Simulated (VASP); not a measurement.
VASP ran on this input.

**KPOINTS**
```
Regular mesh
0
gamma
 8 8 8
```

POSCAR:
```
CuCl
1.0
  0.0000000000   2.7101000000   2.7101000000
  2.7101000000   0.0000000000   2.7101000000
  2.7101000000   2.7101000000   0.0000000000
Cu Cl
1 1
direct
  0.0000000000   0.0000000000   0.0000000000
  0.2500000000   0.2500000000   0.2500000000
```

**INCAR**
```
ALGO  =  Normal
EDIFF  =  1E-6
EDIFFG  =  -0.01
ENCUT  =  400
IBRION  =  2
ISIF  =  3
ISMEAR  =  0
LASPH  =  .True.
LCHARG  =  .False.
LMAXMIX  =  4
LMIXTAU  =  .True.
LREAL  =  .False.
LWAVE  =  .False.
METAGGA  =  R2SCAN
NELM  =  100
NSW  =  60
PREC  =  Accurate
SIGMA  =  0.05
SYSTEM  =  CuCl
```

POTCAR, in this order: Cu Cl (PBE.64 set). Program: vasp_std.

Q: Write an equivalent input for the unnamed code.

A: One equivalent input (not run):
Unnamed-code input:
```yaml
crystal:
  lattice:
    - [0.0000000, 2.7101000, 2.7101000]
    - [2.7101000, 0.0000000, 2.7101000]
    - [2.7101000, 2.7101000, 0.0000000]
  atoms:
    - { symbol: Cu, position: [0.0000000, 0.0000000, 0.0000000] }
    - { symbol: Cl, position: [0.2500000, 0.2500000, 0.2500000] }
kpoints:
  mp_grid: { grid: [8, 8, 8] }
hamiltonian:
  xc: r2scan
  pseudopotentials: { kind: paw }
scf:
  occupations: { method: gaussian, width: 0.05 }
  max_iter: 100
relax:
  max_steps: 60
  f_tol: 0.01
  cell: {}
output: { forces: true, stress: true, eigenvalues: true }
```
The two are equivalent in intent, not identical: each code has its own PAW files, so the cut-off isn't converted (ENCUT is set for VASP's; basis.ecutwfc is left out, and the unnamed code then takes the one that its files recommend); the unnamed code stops its SCF on the density residual and VASP on the energy change (EDIFF).

The structure comes from a measured CuCl entry (F-43m) of the Crystallography Open Database, whose conditions weren't checked. This run relaxes it. Symmetry was kept, so distortions that lower it aren't found.
